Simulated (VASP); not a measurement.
# CuTe (F-43m) in VASP: single point with PBE+U

Aim: the single point of CuTe with PBE+U.

Program: VASP 6.6.1. These are calculated values, not measurements. Logs are shortened: lines on timing, memory, paths and dates and some standing lists are left out, and cuts for length are marked.

### Step 1. The cell of the first run

It takes space group F-43m (No. 216, cubic). Conventional cell: a = 6.077 Å, b = 6.077 Å, c = 6.077 Å, α = 90.00°, β = 90.00°, γ = 90.00°. Within 3.5 Å of Cu (site symmetry -43m) lie 4 Te at 2.63 Å. Within 3.5 Å of Te (site symmetry -43m) lie 4 Cu at 2.63 Å.

### Step 2. Single point, PBE+U, collinear spin

File INCAR:

```
SYSTEM = CuTe
PREC = Accurate
ENCUT = 600
EDIFF = 1E-6
ISMEAR = 0
SIGMA = 0.0464
LREAL = .FALSE.
LASPH = .TRUE.
NELM = 200
ALGO = Normal
ISIF = 2
LWAVE = .FALSE.
LCHARG = .FALSE.
ISPIN = 2
MAGMOM = 1 1 0 0
LORBIT = 11
LMAXMIX = 4
LDAU = .TRUE.
LDAUTYPE = 2
LDAUL = 2 -1
LDAUU = 2.1 0
LDAUJ = 0 0
LDAUPRINT = 1
GGA = PE
NBANDS = 29
GGA_COMPAT = .FALSE.
```

File KPOINTS:

```
regular mesh
0
G
  6 6 4
  0 0 0
```

File POSCAR:

```
CuTe
1.0
    3.0383557900      3.0383557900      0.0000000000
   -3.0383557900      3.0383557900      0.0000000000
    0.0000000000      0.0000000000      6.0767115800
Cu Te
2 2
Direct
    0.0000000000      0.0000000000      0.0000000000
    0.5000000000      0.5000000000      0.5000000000
    0.5000000000      0.0000000000      0.2500000000
    0.0000000000      0.5000000000      0.7500000000
```

Potentials or basis: VASP PAW PBE potentials, release 64 (Cu, Te).

The run is started by

```bash
$ cat potpaw_PBE.64/Cu/POTCAR potpaw_PBE.64/Te/POTCAR > POTCAR
$ mpirun -np 1 vasp_std > vasp.out
```

OUTCAR:

```text
SYSTEM = CuTe
   PREC = Accurate
   ENCUT = 600
   EDIFF = 1E-6
   ISMEAR = 0
   LREAL = .FALSE.
   LASPH = .TRUE.
   NELM = 200
   ISIF = 2
   ISPIN = 2
   LORBIT = 11
   GGA = PE

 ion  position               nearest neighbor table
   1  0.000  0.000  0.000-   3 2.63   4 2.63   4 2.63   3 2.63
   2  0.500  0.500  0.500-   3 2.63   4 2.63   3 2.63   4 2.63
   3  0.500  0.000  0.250-   1 2.63   2 2.63   2 2.63   1 2.63
   4  0.000  0.500  0.750-   1 2.63   2 2.63   1 2.63   2 2.63

  LATTYP: Found a simple tetragonal cell.
 ALAT       =     4.2968839655
 C/A-ratio  =     1.4142135624

  Lattice vectors:

 A1 = (   3.0383557900,   3.0383557900,   0.0000000000)
 A2 = (  -3.0383557900,   3.0383557900,   0.0000000000)
 A3 = (   0.0000000000,   0.0000000000,   6.0767115800)

Analysis of symmetry for initial positions (statically):
=====================================================================
 Subroutine PRICEL returns following result:

  LATTYP: Found a face centered cubic cell.
 ALAT       =     6.0767115800
[... 12 lines left out ...]
 Subroutine GETGRP returns: Found  8 space group operations
 (whereof  8 operations were pure point group operations)
 out of a pool of 16 trial point group operations.

The static configuration has the point symmetry D_2d.

Analysis of symmetry for dynamics (positions and initial velocities):
=====================================================================
 Subroutine PRICEL returns following result:

  LATTYP: Found a face centered cubic cell.
 ALAT       =     6.0767115800
[... 12 lines left out ...]
 Subroutine GETGRP returns: Found  8 space group operations
 (whereof  8 operations were pure point group operations)
 out of a pool of 16 trial point group operations.

The dynamic configuration has the point symmetry D_2d.

Analysis of structural, dynamic, and magnetic symmetry:
=====================================================================
 Subroutine PRICEL returns following result:

  LATTYP: Found a face centered cubic cell.
 ALAT       =     6.0767115800
[... 12 lines left out ...]
 Subroutine GETGRP returns: Found  8 space group operations
 (whereof  8 operations were pure point group operations)
 out of a pool of 16 trial point group operations.

The overall configuration has the point symmetry D_2d.

 Subroutine INISYM returns: Found  8 space group operations
 (whereof  8 operations are pure point group operations),
 and found     2 'primitive' translations

----------------------------------------------------------------------------------------

                                     Primitive cell

  volume of cell :      56.0978

  direct lattice vectors                    reciprocal lattice vectors
     0.000000000 -3.038355790 -3.038355790    -0.164562689 -0.164562689 -0.164562689
     3.038355790  0.000000000 -3.038355790     0.164562689  0.164562689 -0.164562689
     3.038355790 -3.038355790 -0.000000000     0.164562689 -0.164562689  0.164562689

  length of vectors
     4.296883966  4.296883966  4.296883966     0.285030939  0.285030939  0.285030939

  position of ions in fractional coordinates (direct lattice)
     0.000000000  0.000000000  0.000000000
     0.250000000  0.250000000  0.250000000

  ion indices of the primitive-cell ions
   primitive index   ion index
[... 136 lines left out ...]
  0.0000 -0.0000  0.0000  0.9198 -0.0000
  0.0000  0.0000  0.0000 -0.0000  0.9402

 occupancies and eigenvectors

  o =  0.9146  v =  1.0000  0.0000  0.0000  0.0000  0.0000  0.0000  0.0000  0.0000  0.0000  0.0000      0.0000  0.0000  0.0000  0.0000  0.0000  0.0000  0.0000  0.0000  0.0000  0.0000
  o =  0.9147  v =  0.0000  0.0000  0.0000  0.0000  0.0000  1.0000  0.0000  0.0000  0.0000  0.0000      0.0000  0.0000  0.0000  0.0000  0.0000  0.0000  0.0000  0.0000  0.0000  0.0000
  o =  0.9197  v =  0.0000  0.7537 -0.0000 -0.6572 -0.0000  0.0000  0.0000  0.0000  0.0000  0.0000      0.0000  0.0000  0.0000  0.0000  0.0000  0.0000  0.0000  0.0000  0.0000  0.0000
  o =  0.9197  v =  0.0000 -0.6572 -0.0000 -0.7537  0.0000  0.0000  0.0000  0.0000  0.0000  0.0000      0.0000  0.0000  0.0000  0.0000  0.0000  0.0000  0.0000  0.0000  0.0000  0.0000
  o =  0.9198  v =  0.0000  0.0000  0.0000  0.0000  0.0000  0.0000 -0.7599  0.0000  0.6501  0.0000      0.0000  0.0000  0.0000  0.0000  0.0000  0.0000  0.0000  0.0000  0.0000  0.0000
  o =  0.9198  v =  0.0000  0.0000  0.0000  0.0000  0.0000  0.0000  0.6501  0.0000  0.7599 -0.0000      0.0000  0.0000  0.0000  0.0000  0.0000  0.0000  0.0000  0.0000  0.0000  0.0000
  o =  0.9397  v =  0.0000  0.0000  0.0000  0.0000  0.0000  0.0000 -0.0000 -1.0000  0.0000  0.0000      0.0000  0.0000  0.0000  0.0000  0.0000  0.0000  0.0000  0.0000  0.0000  0.0000
  o =  0.9397  v =  0.0000 -0.0000 -1.0000  0.0000  0.0000  0.0000  0.0000  0.0000  0.0000  0.0000      0.0000  0.0000  0.0000  0.0000  0.0000  0.0000  0.0000  0.0000  0.0000  0.0000
  o =  0.9402  v =  0.0000  0.0000  0.0000  0.0000  0.0000  0.0000  0.0000  0.0000 -0.0000  1.0000      0.0000  0.0000  0.0000  0.0000  0.0000  0.0000  0.0000  0.0000  0.0000  0.0000
  o =  0.9402  v =  0.0000  0.0000  0.0000 -0.0000  1.0000  0.0000  0.0000  0.0000  0.0000  0.0000      0.0000  0.0000  0.0000  0.0000  0.0000  0.0000  0.0000  0.0000  0.0000  0.0000

atom =   2  type =  1  l = 2

 onsite density matrix

spin component  1

  0.9146 -0.0000  0.0000 -0.0000 -0.0000
 -0.0000  0.9197  0.0000 -0.0000  0.0000
  0.0000  0.0000  0.9397 -0.0000  0.0000
 -0.0000 -0.0000 -0.0000  0.9197 -0.0000
 -0.0000  0.0000  0.0000 -0.0000  0.9402

spin component  2

  0.9147 -0.0000  0.0000 -0.0000 -0.0000
 -0.0000  0.9198  0.0000 -0.0000  0.0000
  0.0000  0.0000  0.9397 -0.0000  0.0000
 -0.0000 -0.0000 -0.0000  0.9198 -0.0000
 -0.0000  0.0000  0.0000 -0.0000  0.9402

 occupancies and eigenvectors

  o =  0.9146  v =  1.0000  0.0000  0.0000  0.0000  0.0000  0.0000  0.0000  0.0000  0.0000  0.0000      0.0000  0.0000  0.0000  0.0000  0.0000  0.0000  0.0000  0.0000  0.0000  0.0000
  o =  0.9147  v =  0.0000  0.0000  0.0000  0.0000  0.0000  1.0000  0.0000  0.0000  0.0000  0.0000      0.0000  0.0000  0.0000  0.0000  0.0000  0.0000  0.0000  0.0000  0.0000  0.0000
  o =  0.9197  v =  0.0000 -0.0831 -0.0000  0.9965 -0.0000  0.0000  0.0000  0.0000  0.0000  0.0000      0.0000  0.0000  0.0000  0.0000  0.0000  0.0000  0.0000  0.0000  0.0000  0.0000
  o =  0.9197  v =  0.0000 -0.9965  0.0000 -0.0831 -0.0000  0.0000  0.0000  0.0000  0.0000  0.0000      0.0000  0.0000  0.0000  0.0000  0.0000  0.0000  0.0000  0.0000  0.0000  0.0000
  o =  0.9198  v =  0.0000  0.0000  0.0000  0.0000  0.0000  0.0000 -0.1167 -0.0000  0.9932 -0.0000      0.0000  0.0000  0.0000  0.0000  0.0000  0.0000  0.0000  0.0000  0.0000  0.0000
  o =  0.9198  v =  0.0000  0.0000  0.0000  0.0000  0.0000  0.0000 -0.9932  0.0000 -0.1167 -0.0000      0.0000  0.0000  0.0000  0.0000  0.0000  0.0000  0.0000  0.0000  0.0000  0.0000
  o =  0.9397  v =  0.0000  0.0000  0.0000  0.0000  0.0000  0.0000 -0.0000 -1.0000 -0.0000 -0.0000      0.0000  0.0000  0.0000  0.0000  0.0000  0.0000  0.0000  0.0000  0.0000  0.0000
  o =  0.9397  v =  0.0000 -0.0000 -1.0000 -0.0000 -0.0000  0.0000  0.0000  0.0000  0.0000  0.0000      0.0000  0.0000  0.0000  0.0000  0.0000  0.0000  0.0000  0.0000  0.0000  0.0000
  o =  0.9402  v =  0.0000  0.0000  0.0000  0.0000  0.0000  0.0000  0.0000  0.0000 -0.0000 -1.0000      0.0000  0.0000  0.0000  0.0000  0.0000  0.0000  0.0000  0.0000  0.0000  0.0000
  o =  0.9402  v =  0.0000  0.0000  0.0000 -0.0000 -1.0000  0.0000  0.0000  0.0000  0.0000  0.0000      0.0000  0.0000  0.0000  0.0000  0.0000  0.0000  0.0000  0.0000  0.0000  0.0000

 number of electron      33.9999992 magnetization      -0.0006499

 Free energy of the ion-electron system (eV)
  ---------------------------------------------------
  ext. energy  EPLUGINS =         0.00000000
  ---------------------------------------------------
  free energy    TOTEN  =       -12.23424924 eV

  energy without entropy =      -12.22862190  energy(sigma->0) =      -12.23143557

 E-fermi :   3.6171     XC(G=0):  -8.9740

 val. band max:        3.6049042035   @ k =   0.3333   0.1667   0.0000
 cond. band min:       3.6189905837   @ k =   0.1667   0.0000   0.0000
 fundamental gap:      0.0140863801
 Fermi energy:         3.6170870677

 spin component 1

 k-point     1 :       0.0000    0.0000    0.0000
  band No.  band energies     occupation
      1      -7.7576      1.00000
      2      -6.6741      1.00000
      3      -0.7314      1.00000
      4       0.3309      1.00000
      5       0.3366      1.00000
      6       0.3366      1.00000
[... 1529 lines left out ...]
     28      14.0770      0.00000
     29      15.4786      0.00000

 [... further k-points ...]

------------------------ aborting loop because EDIFF is reached ----------------------------------------

  FORCE on cell =-STRESS in cart. coord.  units (eV):
  Direction    XX          YY          ZZ          XY          YZ          ZX
  --------------------------------------------------------------------------------------
  -------------------------------------------------------------------------------------
  Total       -2.6910261     -2.6910261     -2.8807947      0.0000000     -0.0000000     -0.0000000
  in kB      -38.4284279    -38.4284279    -41.1383634      0.0000000     -0.0000000     -0.0000000
  external PRESSURE =     -39.3317397 kB  Pullay stress =       0.0000000 kB

 VOLUME and BASIS-vectors are now :
 -----------------------------------------------------------------------------
  energy-cutoff  :      600.00
  volume of cell :      112.20
      direct lattice vectors                 reciprocal lattice vectors
     3.038355790  3.038355790  0.000000000     0.164562689  0.164562689  0.000000000
    -3.038355790  3.038355790  0.000000000    -0.164562689  0.164562689  0.000000000
     0.000000000  0.000000000  6.076711580     0.000000000  0.000000000  0.164562689

 POSITION                                       TOTAL-FORCE (eV/Angst)
 -----------------------------------------------------------------------------------
      0.00000      0.00000      0.00000        -0.000000     -0.000000     -0.000000
      0.00000      3.03836      3.03836        -0.000000     -0.000000      0.000000
      1.51918      1.51918      1.51918         0.000000      0.000000     -0.000000
     -1.51918      1.51918      4.55753         0.000000      0.000000     -0.000000
 -----------------------------------------------------------------------------------
    total drift:                               -0.000000      0.000000      0.000000

  FREE ENERGIE OF THE ION-ELECTRON SYSTEM (eV)
  ---------------------------------------------------
  free  energy   TOTEN  =       -12.2342492399 eV

  energy  without entropy=      -12.2286219025  energy(sigma->0) =      -12.23143557

 total charge

# of ion       s       p       d       tot
------------------------------------------
    1        0.391   0.283   9.249   9.923
    2        0.391   0.283   9.249   9.923
    3        1.367   1.928   0.038   3.332
    4        1.367   1.928   0.038   3.332
--------------------------------------------------
tot          3.516   4.421  18.572  26.509

 magnetization (x)

# of ion       s       p       d       tot
------------------------------------------
    1       -0.000  -0.000  -0.000  -0.000
    2       -0.000  -0.000  -0.000  -0.000
    3       -0.000  -0.000  -0.000  -0.000
    4       -0.000  -0.000  -0.000  -0.000
--------------------------------------------------
tot         -0.000  -0.000  -0.000  -0.000
```

Run time: 2.9 min. Hardware: 1 thread of Intel Xeon Platinum 8375C at 2.90GHz (Ice Lake), shared host; peak memory 0.4 GiB.

Results:

```
Free energy                                           : -12.2342 eV
Pressure                                              : -3.9 GPa
Band gap on the k mesh                                : zero (filled and empty bands overlap)
Net moment                                            : 0.00 μB per cell
Valence electrons inside the program's atomic spheres : Cu 9.92; Te 3.33
```

Levels at points of the mesh, in eV from the Fermi level:
Spin up:
| k point | band 14 | band 15 | band 16 | band 17 | band 18 | band 19 | band 20 | band 21 |
| --- | --- | --- | --- | --- | --- | --- | --- | --- |
| (0.00, 0.00, 0.00) | -1.24 | -1.24 | 1.08 | 1.09 | 1.09 | 2.74 | 3.45 | 3.64 |
| (0.50, 0.00, 0.00) | -1.98 | -1.34 | -1.34 | 0.12 | 0.12 | 4.61 | 4.61 | 6.42 |
| (0.50, 0.50, 0.00) | -2.33 | -1.25 | -1.25 | -1.24 | -1.24 | 3.45 | 3.45 | 3.64 |
| (0.00, 0.00, 0.50) | -1.06 | -0.22 | -0.22 | -0.22 | -0.22 | 4.04 | 4.04 | 4.72 |
| (0.50, 0.00, 0.50) | -2.43 | 0.15 | 0.15 | 0.15 | 0.15 | 3.26 | 3.26 | 6.20 |
| (0.50, 0.50, 0.50) | -2.27 | -1.79 | -1.79 | -1.39 | -1.39 | 5.70 | 5.70 | 5.90 |
Spin down:
| k point | band 15 | band 16 | band 17 | band 18 | band 19 | band 20 |
| --- | --- | --- | --- | --- | --- | --- |
| (0.00, 0.00, 0.00) | -1.24 | 1.08 | 1.09 | 1.09 | 2.74 | 3.45 |
| (0.50, 0.00, 0.00) | -1.34 | -1.34 | 0.12 | 0.12 | 4.61 | 4.61 |
| (0.50, 0.50, 0.00) | -1.25 | -1.25 | -1.24 | -1.24 | 3.45 | 3.45 |
| (0.00, 0.00, 0.50) | -0.22 | -0.22 | -0.22 | -0.22 | 4.04 | 4.04 |
| (0.50, 0.00, 0.50) | 0.15 | 0.15 | 0.15 | 0.15 | 3.26 | 3.26 |
| (0.50, 0.50, 0.50) | -1.79 | -1.79 | -1.39 | -1.39 | 5.70 | 5.70 |

Eigenvalues of the final occupation matrices:
```tsv
site	spin	trace	eigenvalues
site 1 d	1	4.63	0.91 0.92 0.92 0.94 0.94
site 1 d	2	4.63	0.91 0.92 0.92 0.94 0.94
site 2 d	1	4.63	0.91 0.92 0.92 0.94 0.94
site 2 d	2	4.63	0.91 0.92 0.92 0.94 0.94
```

Caveat: the cell stands under tension; spin-orbit coupling is left out, which moves the levels of the heavy elements; the U is typed as a test and isn't derived for this compound.
